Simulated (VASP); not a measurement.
Method: PBEsol GGA, VASP's PBE PAW potentials (set 64) (plane waves; VASP).

Input for VASP

File KPOINTS:
```
K-points
0
gamma
8 8 5
```

**INCAR**
```
SYSTEM  =  SnS2
PREC  =  Accurate; ENCUT  =  520; LREAL  =  .FALSE.
LASPH  =  .TRUE.
EDIFF  =  1E-7; NELM  =  100; ALGO  =  Normal
LMAXMIX  =  4
ISMEAR  =  0; SIGMA  =  0.05
GGA  =  PS
IBRION  =  2; NSW  =  30; ISIF  =  4
EDIFFG  =  -0.01
LWAVE  =  .FALSE.; LCHARG  =  .FALSE.
```

**POSCAR**
```
SnS2
1
    1.8251608718    -3.1612716382     0.0000000000
    1.8251608718     3.1612716382     0.0000000000
    0.0000000000     0.0000000000     6.0472706470
Sn S
1 2
Direct
  0.0000000000   0.0000000000   0.0000000000
  0.3333330000   0.6666670000   0.2436858670
  0.6666670000   0.3333330000   0.7563141330
```

POTCAR, in this order: Sn_d S (PBE.64 set). Program: vasp_std.

The resulting files:

File OSZICAR:
```
       N       E                     dE             d eps       ncg     rms          rms(c)
DAV:   1     0.205322780776E+03    0.20532E+03   -0.12674E+04  1362   0.182E+03
DAV:   2     0.749039462317E+01   -0.19783E+03   -0.19439E+03  1497   0.411E+02
DAV:   3    -0.140106792240E+02   -0.21501E+02   -0.21011E+02  1708   0.124E+02
DAV:   4    -0.147123623754E+02   -0.70168E+00   -0.70081E+00  1697   0.240E+01
DAV:   5    -0.147297881104E+02   -0.17426E-01   -0.17423E-01  2060   0.380E+00    0.852E+00
DAV:   6    -0.143083582395E+02    0.42143E+00   -0.98278E-01  2077   0.122E+01    0.593E+00
DAV:   7    -0.142743953735E+02    0.33963E-01   -0.27555E-01  1825   0.411E+00    0.152E+00
DAV:   8    -0.142714446418E+02    0.29507E-02   -0.28244E-02  1858   0.182E+00    0.610E-01
DAV:   9    -0.142714400141E+02    0.46276E-05   -0.20109E-03  1706   0.373E-01    0.130E-01
DAV:  10    -0.142714403843E+02   -0.37012E-06   -0.26581E-04  1957   0.126E-01    0.740E-02
DAV:  11    -0.142714640063E+02   -0.23622E-04   -0.45119E-05  1658   0.440E-02    0.129E-02
DAV:  12    -0.142714653081E+02   -0.13018E-05   -0.21806E-06  1943   0.122E-02    0.116E-02
DAV:  13    -0.142714664375E+02   -0.11295E-05   -0.20486E-06  1590   0.104E-02    0.193E-03
DAV:  14    -0.142714664490E+02   -0.11471E-07   -0.92657E-08  1562   0.213E-03
   1 F= -.14271466E+02 E0= -.14271466E+02  d E =-.142715E+02
```

OUTCAR:
```
------------------------ aborting loop because EDIFF is reached ----------------------------------------
  FORCE on cell =-STRESS in cart. coord.  units (eV):
  Direction    XX          YY          ZZ          XY          YZ          ZX
  --------------------------------------------------------------------------------------
  Total       -0.0039394     -0.0039394      0.0066985      0.0000000      0.0000000     -0.0000000
  in kB       -0.0904450     -0.0904450      0.1537919      0.0000000      0.0000000     -0.0000000
  external PRESSURE =      -0.0090327 kB  Pullay stress =       0.0000000 kB
  volume of cell :       69.78
      direct lattice vectors                 reciprocal lattice vectors
     1.825160872 -3.161271638  0.000000000     0.273948454 -0.158164200  0.000000000
     1.825160872  3.161271638  0.000000000     0.273948454  0.158164200  0.000000000
     0.000000000  0.000000000  6.047270647     0.000000000  0.000000000  0.165363857
  FREE ENERGIE OF THE ION-ELECTRON SYSTEM (eV)
  ---------------------------------------------------
  free  energy   TOTEN  =       -14.2714664490 eV

  energy  without entropy=      -14.2714664490  energy(sigma->0) =      -14.27146645

 reached required accuracy - stopping structural energy minimisation
```
(Selected blocks of OUTCAR.)

File OUTCAR:
```
 val. band max:        4.2014763540   @ k =   0.1250   0.0000   0.2000

 cond. band min:       5.6571174368   @ k =   0.5000   0.0000   0.4000


 Fermi energy:         4.4961753008

 k-point     1 :       0.0000    0.0000    0.0000
  band No.  band energies     occupation
      1     -16.5301      2.00000
      2     -16.5301      2.00000
      3     -16.4869      2.00000
      4     -16.4586      2.00000
      5     -16.4586      2.00000
      6      -9.4622      2.00000
      7      -7.4485      2.00000
      8      -1.2869      2.00000
      9       3.6774      2.00000
     10       3.6774      2.00000
     11       3.9905      2.00000
     12       3.9906      2.00000
     13       4.1637      2.00000
     14       6.1804      0.00000
     15       7.8604      0.00000
     16       9.6512      0.00000
     17       9.6512      0.00000

 k-point     2 :       0.1250    0.0000    0.0000
  band No.  band energies     occupation
      1     -16.5401      2.00000
      2     -16.5209      2.00000
      3     -16.4798      2.00000
      4     -16.4647      2.00000
      5     -16.4577      2.00000
      6      -9.2863      2.00000
      7      -7.3251      2.00000
      8      -1.2542      2.00000
      9       2.3982      2.00000
     10       3.1707      2.00000
     11       3.3317      2.00000
     12       4.1655      2.00000
     13       4.1698      2.00000
     14       6.9608      0.00000
     15       8.5571      0.00000
     16       9.4149      0.00000
     17       9.9770      0.00000

 k-point     3 :       0.2500    0.0000    0.0000
  band No.  band energies     occupation
      1     -16.5679      2.00000
      2     -16.5041      2.00000
      3     -16.4817      2.00000
      4     -16.4565      2.00000
      5     -16.4501      2.00000
      6      -8.7803      2.00000
      7      -7.0298      2.00000
      8      -1.4095      2.00000
      9       0.8756      2.00000
     10       2.1561      2.00000
     11       2.4793      2.00000
...
```

Without a dispersion term in the relaxation, distances and binding between the weakly bound layers, chains or molecules are unreliable, and so is what depends on them. Unless said otherwise, spin-orbit coupling is left out, though it shifts the bands of the heavy elements here.

The compound is SnS2 in the 1T layered structure. It was relaxed first.
